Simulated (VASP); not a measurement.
Here is the system:

```
Cs
1.0
    5.42787     0.00000     0.00000
    0.00000     8.86368     0.00000
    0.00000     0.00000    25.64693
Cs
4
Direct
  0.49976   0.75000   0.35032
  0.83369   0.25000   0.45005
  0.16631   0.75000   0.54995
  0.50024   0.25000   0.64968
```

All values below come from r2SCAN meta-GGA, VASP's PBE PAW potentials (set 64) (plane waves; VASP). Numerical set-up: PREC = Normal, EDIFF = 1E-5, 400 eV cut-off, 5×3×1 Γ-centred mesh, first-order Methfessel-Paxton smearing of 0.10 eV, potentials Cs_sv.

Q: The ions are relaxed. Which structure does the run end with?

A: 
```
Cs
1.0
    5.42787     0.00000     0.00000
    0.00000     8.86368     0.00000
    0.00000     0.00000    25.64693
Cs
4
Direct
  0.44607   0.75000   0.37799
  0.93480   0.25000   0.43663
  0.06520   0.75000   0.56337
  0.55393   0.25000   0.62201
```

Q: How much energy does the relaxation gain?

A: The energy (σ→0) changes by -13.5 meV/atom, in 12 ionic steps.

The cell is a slab of only four atomic layers with vacuum, built from Cs (bcc): (211) face. The lattice vectors were held fixed. On relaxing, the layers pair up into two buckled double layers, so this is the behaviour of a very thin film and not a measure of how the surface of a thick crystal relaxes.
